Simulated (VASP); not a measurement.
# Si16As (a cell with a defect) in VASP: single point with PBE

Aim: the single point of Si16As (a cell with a defect) with PBE.

All numbers are computed with VASP 6.6.1; they aren't measurements. Logs are shortened: lines on timing, memory, paths and dates and some standing lists are left out, and cuts for length are marked.

## 1. The cell of the first run

The cell holds a defect, 17 atoms: a = 7.679 Å, b = 7.679 Å, c = 7.679 Å, α = 60.00°, β = 60.00°, γ = 60.00°.

## 2. Single point, PBE, collinear spin, zero start

INCAR reads:

```
  ALGO = Normal
  EDIFF = 1E-6
  ENCUT = 520
  GGA = PE
  ISIF = 2
  ISMEAR = 0
  ISPIN = 2
  LASPH = True
  LCHARG = True
  LELF = True
  LORBIT = 11
  LREAL = Auto
  LVHAR = True
  LWAVE = False
  MAGMOM = 0 0 0 0 0 0 0 0 0 0 0 0 0 0 0 0 0
  NBANDS = 52
  NELM = 150
  PREC = Accurate
  SIGMA = 0.02
```

KPOINTS reads:

```
k-points
0
Gamma
  2 2 2
```

POSCAR reads:

```
Si16As
1.0
    0.0000000000      5.4300000000      5.4300000000
    5.4300000000      0.0000000000      5.4300000000
    5.4300000000      5.4300000000      0.0000000000
Si As
16 1
Direct
    0.0038738490      0.0044173112     -0.0176720074
    0.1248617864      0.1253665746      0.1238209024
   -0.0027104972     -0.0021924494      0.5075618785
    0.1223850829      0.1229206262      0.6188412523
   -0.0070621547      0.4976665746      0.0073973297
    0.1266330571      0.6194516575      0.1245297422
   -0.0016682320      0.4848363720      0.5096792818
    0.1228920810      0.6162071823      0.6354209945
    0.4971774401     -0.0065297422      0.0074269797
    0.6189139042      0.1272002762      0.1245649171
    0.4842906998     -0.0011170350      0.5097396869
    0.6156909761      0.1234337017      0.6354640884
    0.4984957643      0.4990565378      0.0096176796
    0.6216016575      0.6221434622      0.1344611418
    0.4953711786      0.4958982505      0.5060744936
    0.6158688766      0.6163976059      0.6379594843
    0.8721036832      0.8726703499      0.3696224678
```

Potentials or basis: VASP PAW PBE potentials, release 64 (Si, As).

The run is started by

```bash
cat potpaw_PBE.64/Si/POTCAR potpaw_PBE.64/As/POTCAR > POTCAR
mpirun -np 1 vasp_std > vasp.out
```

OUTCAR:

```text
EDIFF = 1E-6
   ENCUT = 520
   GGA = PE
   ISIF = 2
   ISMEAR = 0
   ISPIN = 2
   LASPH = True
   LORBIT = 11
   LREAL = Auto
   NELM = 150
   PREC = Accurate

 ion  position               nearest neighbor table
   1  0.004  0.004  0.982-   4 2.28   2 2.41  10 2.42   6 2.42  17 2.43
   2  0.125  0.125  0.124-   5 2.34   9 2.34   1 2.41   3 2.41  17 2.75
   3  0.997  0.998  0.508-   4 2.27  12 2.39   8 2.39   2 2.41  17 2.44
   4  0.122  0.123  0.619-   3 2.27  11 2.27   7 2.27   1 2.28
   5  0.993  0.498  0.007-  14 2.33   8 2.33   2 2.34   6 2.34
   6  0.127  0.619  0.125-  13 2.33   5 2.34   7 2.42   1 2.42  17 2.71
   7  0.998  0.485  0.510-   4 2.27   8 2.39  16 2.40   6 2.42  17 2.43
   8  0.123  0.616  0.635-   5 2.33  15 2.34   3 2.39   7 2.39  17 2.81
   9  0.497  0.993  0.007-  14 2.33  12 2.33   2 2.34  10 2.34
  10  0.619  0.127  0.125-  13 2.33   9 2.34   1 2.42  11 2.42  17 2.71
  11  0.484  0.999  0.510-   4 2.27  12 2.39  16 2.40  10 2.42  17 2.43
  12  0.616  0.123  0.635-   9 2.33  15 2.34   3 2.39  11 2.39  17 2.81
  13  0.498  0.499  0.010-  14 2.33  16 2.33  10 2.33   6 2.33
  14  0.622  0.622  0.134-  13 2.33   9 2.33   5 2.33  15 2.33
  15  0.495  0.496  0.506-  14 2.33  12 2.34   8 2.34  16 2.34
  16  0.616  0.616  0.638-  13 2.33  15 2.34   7 2.40  11 2.40  17 2.78
  17  0.872  0.873  0.370-   1 2.43  11 2.43   7 2.43   3 2.44  10 2.71   6 2.71   2 2.75  16 2.78
                             8 2.81  12 2.81

  LATTYP: Found a face centered cubic cell.
 ALAT       =    10.8600000000

  Lattice vectors:

 A1 = (   0.0000000000,   5.4300000000,   5.4300000000)
 A2 = (   5.4300000000,   0.0000000000,   5.4300000000)
 A3 = (   5.4300000000,   5.4300000000,   0.0000000000)

Analysis of symmetry for initial positions (statically):
=====================================================================
 Subroutine PRICEL returns:
 Original cell was already a primitive cell.

 Routine SETGRP: Setting up the symmetry group for a
 face centered cubic supercell.

 Subroutine GETGRP returns: Found  1 space group operations
 (whereof  1 operations were pure point group operations)
 out of a pool of 48 trial point group operations.

The static configuration has the point symmetry C_1 .

Analysis of symmetry for dynamics (positions and initial velocities):
=====================================================================
 Subroutine PRICEL returns:
 Original cell was already a primitive cell.

 Routine SETGRP: Setting up the symmetry group for a
 face centered cubic supercell.

 Subroutine GETGRP returns: Found  1 space group operations
 (whereof  1 operations were pure point group operations)
 out of a pool of 48 trial point group operations.

The dynamic configuration has the point symmetry C_1 .

Analysis of structural, dynamic, and magnetic symmetry:
=====================================================================
 Subroutine PRICEL returns:
 Original cell was already a primitive cell.

 Routine SETGRP: Setting up the symmetry group for a
 face centered cubic supercell.

 Subroutine GETGRP returns: Found  1 space group operations
 (whereof  1 operations were pure point group operations)
 out of a pool of 48 trial point group operations.

The overall configuration has the point symmetry C_1 .

 Subroutine INISYM returns: Found  1 space group operations
 (whereof  1 operations are pure point group operations),
 and found     1 'primitive' translations

----------------------------------------------------------------------------------------

                                     Primitive cell

  volume of cell :     320.2060

  direct lattice vectors                    reciprocal lattice vectors
     0.000000000  5.430000000  5.430000000    -0.092081031  0.092081031  0.092081031
     5.430000000  0.000000000  5.430000000     0.092081031 -0.092081031  0.092081031
     5.430000000  5.430000000  0.000000000     0.092081031  0.092081031 -0.092081031

  length of vectors
     7.679179644  7.679179644  7.679179644     0.159489025  0.159489025  0.159489025

  position of ions in fractional coordinates (direct lattice)
     0.003873849  0.004417311  0.982327993
     0.124861786  0.125366575  0.123820902
     0.997289503  0.997807551  0.507561878
     0.122385083  0.122920626  0.618841252
     0.992937845  0.497666575  0.007397330
     0.126633057  0.619451658  0.124529742
[... 9 lines left out ...]
     0.615868877  0.616397606  0.637959484
     0.872103683  0.872670350  0.369622468

  ion indices of the primitive-cell ions
   primitive index   ion index
                 1           1
                 2           2
                 3           3
                 4           4
                 5           5
                 6           6
[... 9 lines left out ...]
                16          16
                17          17

----------------------------------------------------------------------------------------

 KPOINTS: k-points

Automatic generation of k-mesh.
 Grid dimensions read from file:
 generate k-points for:    2    2    2

 Generating k-lattice:

  Cartesian coordinates                     Fractional coordinates (reciprocal lattice)
    -0.046040516  0.046040516  0.046040516     0.500000000  0.000000000  0.000000000
     0.046040516 -0.046040516  0.046040516     0.000000000  0.500000000  0.000000000
     0.046040516  0.046040516 -0.046040516     0.000000000  0.000000000  0.500000000

  Length of vectors
     0.079744512  0.079744512  0.079744512

  Shift w.r.t. Gamma in fractional coordinates (k-lattice)
     0.000000000  0.000000000  0.000000000

 Subroutine IBZKPT returns following result:
 ===========================================

 Found      8 irreducible k-points:

 Following reciprocal coordinates:
            Coordinates               Weight
  0.000000  0.000000  0.000000      1.000000
  0.500000  0.000000  0.000000      1.000000
  0.000000  0.500000  0.000000      1.000000
  0.000000  0.000000  0.500000      1.000000
  0.500000  0.500000  0.500000      1.000000
  0.500000  0.500000  0.000000      1.000000
  0.000000  0.500000  0.500000      1.000000
  0.500000  0.000000  0.500000      1.000000
   k-points           NKPTS =      8   k-points in BZ     NKDIM =      8   number of bands    NBANDS=     52
   number of dos      NEDOS =    301   number of ions     NIONS =     17
   total plane-waves  NPLWV = 216000
   dimension x,y,z NGX =    60 NGY =   60 NGZ =   60
   dimension x,y,z NGXF=   120 NGYF=  120 NGZF=  120
   ions per type =              16   1
   NGX,Y,Z   is equivalent  to a cutoff of  12.99, 12.99, 12.99 a.u.
   NGXF,Y,Z  is equivalent  to a cutoff of  25.98, 25.98, 25.98 a.u.
 SYSTEM =  unknown system
   PREC   = accura    normal or accurate (medium, high low for compatibility)
   ISTART =      0    job   : 0-new  1-cont  2-samecut
   ICHARG =      2    charge: 1-file 2-atom 10-const
   ISPIN  =      2    spin polarized calculation?
   LNONCOLLINEAR =      F non collinear calculations
   LSORBIT =      F    spin-orbit coupling
   LASPH  =      T    aspherical Exc in radial PAW
   ENCUT  =  520.0 eV  38.22 Ry    6.18 a.u.  14.28 14.28 14.28*2*pi/ulx,y,z
   NELM   =    150;   NELMIN=  2; NELMDL= -5     # of ELM steps
   EDIFF  = 0.1E-05   stopping-criterion for ELM
   LREAL  =      T    real-space projection
   EDIFFG = 0.1E-04   stopping-criterion for IOM
   NSW    =      0    number of steps for IOM
   IBRION =     -1    ionic relax: 0-MD 1-quasi-New 2-CG
   NFREE  =      0    steps in history (QN), initial steepest desc. (CG)
   ISIF   =      2    stress and relaxation
   ISYM   =      2    0-nonsym 1-usesym 2-fastsym
   POTIM  = 0.5000    time-step for ionic-motion
   TEBEG  =    0.0;   TEEND  =   0.0 temperature during run
   PSTRESS=    0.0 pullay stress
   NELECT =      69.0000    total number of electrons
   NUPDOWN=      -1.0000    fix difference up-down
   EMIN   =  10.00;   EMAX   =-10.00  energy-range for DOS
   EFERMI =   0.00;   METHOD = LEGACY
   ISMEAR =     0;   SIGMA  =   0.02  broadening in eV -4-tet -1-fermi 0-gaus
   EFERMI_NEDOS =   21; number of points for ismear=-14 and -15
   IALGO  =     38    algorithm
   IMIX   =      4    mixing-type and parameters
     AMIX     =   0.40;   BMIX     =  1.00
     AMIX_MAG =   1.60;   BMIX_MAG =  1.00
  volume/ion in A,a.u.               =      18.84       127.11
  Fermi-wavevector in a.u.,A,eV,Ry     =   0.981480  1.854728 13.106528  0.963303
  Thomas-Fermi vector in A             =   2.112490
   LORBIT       =     11    0 simple, 1 ext, 2 COOP (PROOUT), +10 PAW based schemes
   GGA     = PE    functional components
   LHFCALC =     F    Hartree Fock is set to
   AEXX    =    0.0000 exact exchange contribution
   IVDW    =     0    specifies the selected vdW correction
   LEPSILON=     F    determine dielectric tensor
   LRPA    =     F    only Hartree local field effects (RPA)
 spin polarized calculation
 Gauss-broadening in eV      SIGMA  =   0.02
  energy-cutoff  :      520.00
  volume of cell :      320.21
 maximum number of plane-waves:      8646
 NGX is ok and might be reduce to    60
   NGX = 29   NGY = 29   NGZ = 29

 number of electron      69.0000000 magnetization      -0.0000000

 number of electron      69.0000000 magnetization       0.0000000

 Free energy of the ion-electron system (eV)
  ---------------------------------------------------
  ext. energy  EPLUGINS =         0.00000000
  ---------------------------------------------------
  free energy    TOTEN  =       -86.47985103 eV

  energy without entropy =      -86.47985103  energy(sigma->0) =      -86.47985103

 E-fermi :   7.0110     XC(G=0):  -9.7235

 val. band max:        6.9292336699   @ k =   0.0000   0.0000   0.0000
 cond. band min:       7.0925680440   @ k =   0.0000   0.0000   0.0000
 fundamental gap:      0.1633343741
 Fermi energy:         7.0109735214

 spin component 1

 k-point     1 :       0.0000    0.0000    0.0000
  band No.  band energies     occupation
      1      -7.5367      1.00000
      2      -4.6135      1.00000
      3      -3.7551      1.00000
      4      -3.7422      1.00000
      5      -3.7309      1.00000
      6      -3.2458      1.00000
[... 381 lines left out ...]
     45      10.1933      0.00000
     46      10.2050      0.00000
 Fermi energy:         7.0109735214

 spin component 2

 k-point     1 :       0.0000    0.0000    0.0000
  band No.  band energies     occupation
      1      -7.5367      1.00000
      2      -4.6135      1.00000
      3      -3.7551      1.00000
      4      -3.7422      1.00000
      5      -3.7309      1.00000
      6      -3.2458      1.00000
[... 381 lines left out ...]
     45      10.1933      0.00000
     46      10.2050      0.00000
 [bands above 46 left out]

------------------------ aborting loop because EDIFF is reached ----------------------------------------

  FORCE on cell =-STRESS in cart. coord.  units (eV):
  Direction    XX          YY          ZZ          XY          YZ          ZX
  --------------------------------------------------------------------------------------
  -------------------------------------------------------------------------------------
  Total       13.8043635     13.8033978     13.7990862     -0.0494387     -0.1204489     -0.1196302
  in kB       69.0712767     69.0664447     69.0448715     -0.2473706     -0.6026759     -0.5985798
  external PRESSURE =      69.0608643 kB  Pullay stress =       0.0000000 kB

 VOLUME and BASIS-vectors are now :
 -----------------------------------------------------------------------------
  energy-cutoff  :      520.00
  volume of cell :      320.21
      direct lattice vectors                 reciprocal lattice vectors
     0.000000000  5.430000000  5.430000000    -0.092081031  0.092081031  0.092081031
     5.430000000  0.000000000  5.430000000     0.092081031 -0.092081031  0.092081031
     5.430000000  5.430000000  0.000000000     0.092081031  0.092081031 -0.092081031

 POSITION                                       TOTAL-FORCE (eV/Angst)
 -----------------------------------------------------------------------------------
      5.35803      5.35508      0.04502         0.005871      0.006052     -0.011248
      1.35309      1.35035      1.35874         0.000511      0.002345      0.014001
      8.17416      8.17134     10.83338         0.023547      0.022432      0.039283
      4.02777      4.02486      1.33201         0.022736      0.022748     -0.015954
      2.74250      5.43182      8.09398        -0.003229     -0.013086     -0.003625
      4.03982      1.36381      4.05124        -0.018537     -0.007991     -0.003960
[... 9 lines left out ...]
      6.81116      6.80829      6.69121        -0.008872     -0.009289      0.008321
      6.74565      6.74257      9.47412         0.040724      0.038711     -0.016506
 -----------------------------------------------------------------------------------
    total drift:                                0.008533      0.008644     -0.000333

  FREE ENERGIE OF THE ION-ELECTRON SYSTEM (eV)
  ---------------------------------------------------
  free  energy   TOTEN  =       -86.4798510326 eV

  energy  without entropy=      -86.4798510325  energy(sigma->0) =      -86.47985103

 total charge

# of ion       s       p       d       tot
------------------------------------------
    1        0.754   0.918   0.000   1.672
    2        0.762   0.910   0.000   1.673
    3        0.750   0.935   0.000   1.684
    4        0.810   0.965   0.000   1.775
    5        0.752   0.950   0.000   1.702
    6        0.765   0.907   0.000   1.672
[... 9 lines left out ...]
   16        0.762   0.913   0.000   1.675
   17        1.326   1.418   0.120   2.863
--------------------------------------------------
tot         13.461  16.328   0.120  29.909

 magnetization (x)

# of ion       s       p       d       tot
------------------------------------------
    1        0.000   0.000   0.000   0.000
    2       -0.000   0.000   0.000   0.000
    3       -0.000  -0.000   0.000  -0.000
    4       -0.000  -0.000   0.000  -0.000
    5        0.000   0.000   0.000   0.000
    6       -0.000  -0.000   0.000  -0.000
[... 9 lines left out ...]
   16       -0.000  -0.000   0.000  -0.000
   17       -0.000   0.000   0.000   0.000
--------------------------------------------------
tot         -0.000   0.000   0.000  -0.000
```

Wall time 9.5 min (1 thread of Intel Xeon 8259CL, shared host); peak memory 0.71 GiB.

What came out:

```yaml
Free_energy: -86.4799 eV
Pressure: 6.9 GPa
Largest_force: 0.059 eV/Å
Net_moment: 0.00 μB per cell
Valence_electrons_inside_the_program's_atomic_spheres: Si 1.67, 1.68, 1.77, 1.70 (each value once); As 2.86
```

Forces in eV/Å, atoms in the order of the input:
```
Si   0.006  0.006 -0.011
Si   0.001  0.002  0.014
Si   0.024  0.022  0.039
Si   0.023  0.023 -0.016
Si  -0.003 -0.013 -0.004
Si  -0.019 -0.008 -0.004
Si  -0.034  0.015  0.000
Si  -0.002  0.002  0.008
Si  -0.012 -0.003 -0.004
Si  -0.007 -0.019 -0.005
Si   0.015 -0.034  0.000
Si  -0.001 -0.002  0.007
Si  -0.018 -0.017 -0.004
Si  -0.009 -0.007 -0.013
Si   0.005  0.004  0.000
Si  -0.009 -0.009  0.008
As   0.041  0.039 -0.017
```

Caveat: the k points lie up to 0.50 Å⁻¹ apart; no moment was typed at the start, so none could form.
